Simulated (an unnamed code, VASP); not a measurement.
# MgF2 (1T-MgF2, 1 layer) in two plane-wave programs, part 2 of 2

Aim: how closely do two programs agree when they are given the same cell, functional and k mesh? Of the first pair: The structure shown is the start of the unnamed-code relaxation below; VASP solves that cell, so the two are compared at the walk's first step.

VASP 6.6.1 and the unnamed code.

So far: Starting point; the unnamed code: relaxation, PBE; VASP: single point, PBE, start cell, pair 1.

## (3) VASP: single point, PBE, start cell, pair 1 (continued)

Level of this step: PBE; plane waves and PAW (F, Mg) (VASP).

Numbers of over 12 decimals in the logs are rounded to 6 here.

OUTCAR, selected parts (step 3):

```text
ion  position               nearest neighbor table
   1  0.667  0.333  0.447-   3 2.00   3 2.00   3 2.00
   2  0.333  0.667  0.553-   3 2.00   3 2.00   3 2.00
   3  0.000  0.000  0.500-   1 2.00   2 2.00   1 2.00   2 2.00   1 2.00   2 2.00

  LATTYP: Found a hexagonal cell.
 ALAT       =     3.1000000000
 C/A-ratio  =     5.4157593548

 Subroutine GETGRP returns: Found 12 space group operations
 (whereof 12 operations were pure point group operations)

The static configuration has the point symmetry D_3d.

 Found     19 irreducible k-points:

   k-points           NKPTS =     19   k-points in BZ     NKDIM =     19   number of bands    NBANDS=     14

   dimension x,y,z NGX =    24 NGY =   24 NGZ =  126
   dimension x,y,z NGXF=    48 NGYF=   48 NGZF=  252

   ENCUT  =  520.0 eV  38.22 Ry    6.18 a.u.   5.76  5.76 31.22*2*pi/ulx,y,z

   NELECT =      16.0000    total number of electrons

 k-points in reciprocal lattice and weights: Automatic mesh
   0.00000000  0.00000000  0.00000000       0.007
   0.08333333 -0.00000000  0.00000000       0.042
   0.16666667 -0.00000000  0.00000000       0.042
   0.25000000 -0.00000000  0.00000000       0.042
   0.33333333 -0.00000000  0.00000000       0.042
   0.41666667 -0.00000000  0.00000000       0.042
   0.50000000 -0.00000000  0.00000000       0.021
   0.08333333  0.08333333  0.00000000       0.042
   0.16666667  0.08333333  0.00000000       0.083
[...]
0.33333333  0.25000000  0.00000000       0.083
   0.33333333  0.33333333  0.00000000       0.014

 dipolmoment           0.000000      0.000000     -0.000000 electrons x Angstroem

 average (electrostatic) potential at core
       1 -83.5141       2 -83.5141       3 -44.3392

 E-fermi :  -3.9366

 k-point     1 :       0.0000    0.0000    0.0000
  band No.  band energies     occupation
    ...
      4      -8.9016      2.00000
      5      -8.9016      2.00000
      6      -8.1394      2.00000
      7      -8.1394      2.00000
      8      -7.9805      2.00000
      9      -0.1946      0.00000
     10       1.1939      0.00000
     11       1.9603      0.00000
     12       3.0365      0.00000
     13       3.1711      0.00000
    ...

 k-point     2 :       0.0833   -0.0000    0.0000
  band No.  band energies     occupation
    ...
      4      -9.0683      2.00000
      5      -8.9277      2.00000
      6      -8.2388      2.00000
      7      -8.1499      2.00000
      8      -7.8901      2.00000
      9       0.0341      0.00000
     10       1.3285      0.00000
     11       2.1106      0.00000
     12       3.1857      0.00000
     13       3.3207      0.00000
    ...

 k-point     3 :       0.1667   -0.0000    0.0000
  band No.  band energies     occupation
    ...
      4      -9.4156      2.00000
      5      -8.9970      2.00000
      6      -8.4376      2.00000
      7      -8.1800      2.00000
      8      -7.7541      2.00000
      9       0.6587      0.00000
     10       1.7303      0.00000
     11       2.5596      0.00000
     12       3.6256      0.00000
     13       3.7642      0.00000
    ...

  Total        0.6620385      0.6620386      0.8258948      0.0000000     -0.0000000     -0.0000000
  in kB        7.5913445      7.5913459      9.4702229      0.0000000     -0.0000000     -0.0000000
  external PRESSURE =       8.2176377 kB  Pullay stress =       0.0000000 kB

  energy-cutoff  :      520.00
  volume of cell :      139.73
      direct lattice vectors                 reciprocal lattice vectors
     3.100000000  0.000000000  0.000000000     0.322580645  0.186242005  0.000000000
    -1.550000000  2.684679000  0.000000000     0.000000000  0.372484010  0.000000000
     0.000000000  0.000000000 16.788854000     0.000000000  0.000000000  0.059563327

 POSITION                                       TOTAL-FORCE (eV/Angst)
 -----------------------------------------------------------------------------------
      1.55000      0.89489      7.50000         0.000000     -0.000000     -0.509862
     -0.00000      1.78979      9.28885        -0.000000      0.000000      0.509862
      0.00000      0.00000      8.39443         0.000000      0.000000      0.000000
 -----------------------------------------------------------------------------------
    total drift:                               -0.000000     -0.000000     -0.000000

  FREE ENERGIE OF THE ION-ELECTRON SYSTEM (eV)
  ---------------------------------------------------
  free  energy   TOTEN  =       -15.4232462214 eV

  energy  without entropy=      -15.4232462214  energy(sigma->0) =      -15.42324622

 vacuum level on the upper side and lower side of the slab         1.888         1.888

 total charge
# of ion       s       p       d       tot
------------------------------------------
    1        1.733   4.422   0.000   6.154
    2        1.733   4.422   0.000   6.154
    3        0.127   0.158   0.077   0.363
--------------------------------------------------
tot          3.592   9.002   0.077  12.671

[... 3 further parts left out ...]
```

The gap is read on the k-mesh alone, so it is an upper bound where the band edges lie off the mesh.

## (4) Side by side

Known differences besides the potentials themselves: the data sets hold 24 valence electrons in the unnamed code (on its default PAW (the set named soft_2) files) and 16 in VASP; the cutoff is 420 eV in the unnamed code and 520 eV in VASP. Total energies have different zeros and are not compared.

Forces (eV/Å; atoms numbered as in POSCAR):

```
atom       unnamed x, y, z          VASP x, y, z
  F1  0.000, 0.000, -0.541  0.000, 0.000, -0.510
  F2   0.000, 0.000, 0.541   0.000, 0.000, 0.510
 Mg3   0.000, 0.000, 0.000   0.000, 0.000, 0.000
```

The forces differ by 15 meV/Å r.m.s., which is 6.0 % of the r.m.s. force of 0.240 eV/Å (both taken over all components). Where the cell holds vacuum, a pressure given here is an average over it and none of the material.

## (5) Further runs

Further runs change the set-up of one program: the unnamed code's method, potentials or start, or VASP's data sets, cutoff or form of LDA. The table gives that difference for each run.

```csv
run,r.m.s. force difference (meV/Å)
as above,15
VASP with the data sets F and Mg_sv and a cutoff of 650 eV,11
```

## (6) the unnamed code: relaxation, PBE

This run makes the geometry at which the two programs are then compared.

The structure compared here is the end of the unnamed-code relaxation.

This is the run of step 2 again, met here at its other cell.

## (7) VASP: single point, PBE, cell relaxed in part, pair 2

The same cell, functional, mesh and smearing now go to VASP, with its own data sets.

Input file INCAR:

```
SYSTEM = MgF2
PREC = Accurate
ENCUT = 600
EDIFF = 1E-06
NELM = 120
ISMEAR = -1
SIGMA = 0.05
LREAL = .FALSE.
ALGO = Normal
GGA = PE
NBANDS = 14
LORBIT = 11
LWAVE = .FALSE.
LCHARG = .FALSE.
ISIF = 2
LDIPOL = .TRUE.
IDIPOL = 3
DIPOL = 0.5 0.5 0.5
LVHAR = .TRUE.
LASPH = .TRUE.
GGA_COMPAT = .FALSE.
EFERMI = MIDGAP
NELMDL = -8
```

Input file POSCAR:

```
MgF2
1.0
    3.1090996831      0.0000000000      0.0000000000
   -1.5545498416      2.6925593085      0.0000000000
    0.0000000000      0.0000000000     16.7888543820
F Mg
2 1
Direct
    0.6666666667      0.3333333333      0.4438516188
    0.3333333333      0.6666666667      0.5561483829
    0.0000000000      0.0000000000      0.4999999984
```

Input file KPOINTS:

```
Automatic mesh
0
Gamma
12 12 1
0 0 0
```

Potentials, in the order of the species: F and Mg (PBE family, release 64).

On the command line:

```bash
$ mpirun -np 1 vasp_std
```

Output:

```text
[... set-up lines as in an earlier step ...]
 entering main loop
       N       E                     dE             d eps       ncg     rms          rms(c)
DAV:   1     0.165890711726E+03    0.16589E+03   -0.67406E+03   532   0.967E+02
DAV:   2    -0.745544106111E+00   -0.16664E+03   -0.15075E+03   896   0.232E+02
DAV:   3    -0.166978013979E+02   -0.15952E+02   -0.15858E+02   658   0.910E+01
DAV:   4    -0.168640232820E+02   -0.16622E+00   -0.16620E+00   604   0.111E+01
[...]
DAV:  19    -0.154523291856E+02   -0.48694E-05   -0.55007E-07   464   0.645E-03    0.794E-04
DAV:  20    -0.154523412065E+02   -0.12021E-04   -0.23973E-07   424   0.331E-03    0.296E-04
DAV:  21    -0.154523416054E+02   -0.39882E-06   -0.30776E-08   470   0.102E-03
   1 F= -.15452342E+02 E0= -.15452342E+02  d E =0.000000E+00
```

Parts of OUTCAR (step 7):

```text
  Total       -0.1597332     -0.1597332     -0.1852183      0.0000000      0.0000000      0.0000000
  in kB       -1.8208944     -1.8208944     -2.1114140      0.0000000      0.0000000      0.0000000
  external PRESSURE =      -1.9177342 kB  Pullay stress =       0.0000000 kB

 POSITION                                       TOTAL-FORCE (eV/Angst)
 -----------------------------------------------------------------------------------
      1.55455      0.89752      7.45176         0.000000      0.000000      0.040181
     -0.00000      1.79504      9.33709        -0.000000     -0.000000     -0.040181
      0.00000      0.00000      8.39443         0.000000      0.000000      0.000000
 -----------------------------------------------------------------------------------
    total drift:                                0.000000     -0.000000     -0.000062

  FREE ENERGIE OF THE ION-ELECTRON SYSTEM (eV)
  ---------------------------------------------------
  free  energy   TOTEN  =       -15.4523416054 eV

  energy  without entropy=      -15.4523416054  energy(sigma->0) =      -15.45234161

[... 1 part as in an earlier step ...]

[... 2 further parts left out ...]
[key lines of the parts left out:]
E-fermi :  -4.1273
```

## (8) Comparison

What differs besides the data sets and the points named for the pairs above, as far as they apply: the data sets hold 24 valence electrons in the unnamed code (on its default PAW (the set named soft_2) files) and 16 in VASP; the cutoff is 420 eV in the unnamed code and 600 eV in VASP; the unnamed code's pressure holds a Pulay correction, VASP's none. Total energies have different zeros and are not compared.

The two programs side by side:

| quantity | unnamed code | VASP | difference |
| --- | --- | --- | --- |
| pressure (GPa) | 0.02 | -0.19 | +0.22 |
| gap on the k mesh (eV) | 7.439 | 7.412 | +0.027 |

The largest component of a force difference here is 38 meV/Å. A gap on the mesh is an upper bound, since the band edges may lie between its points. Where the cell holds vacuum, a pressure given here is an average over it and none of the material.

## (9) What came out

```
r.m.s. force difference (single point, PBE, start cell, pair 1)           : 6.0 % of the r.m.s. force
r.m.s. force difference (single point, PBE, cell relaxed in part, pair 2) : 18 meV/Å
```

**Reading.** The r.m.s. force difference is 6.0 % of the r.m.s. force (single point, PBE, start cell, pair 1), beyond the 3 % picked in this series as the mark of a large difference. The data sets hold unlike numbers of valence electrons (24 in the unnamed code and 16 in VASP), so part of the differences may come from the potentials. Single point, PBE, start cell, pair 1, VASP with the data sets F and Mg_sv and a cutoff of 650 eV: r.m.s. force difference goes from 15 to 11 meV/Å. What causes the difference of the single point, PBE, cell relaxed in part, pair 2 pair stays open here. Such differences can come from data sets, numerical settings and the points named under the comparisons, not from the functional's error against experiment.

[Lines on the potential files, build, host, timing and source positions are cut from VASP's logs without a mark.]

[Logs are printed without paths, hosts, clocks, repeated set-up lines and the standing remarks that a program may print on its own settings, such as how far it seeks lower states.]

[Hosts, paths, dates, database ids (printed as entryN), source tags and the programs' standing remarks are cut or masked in the printed files.]

[VASP runs that did not converge can be left out without a line of their own.]
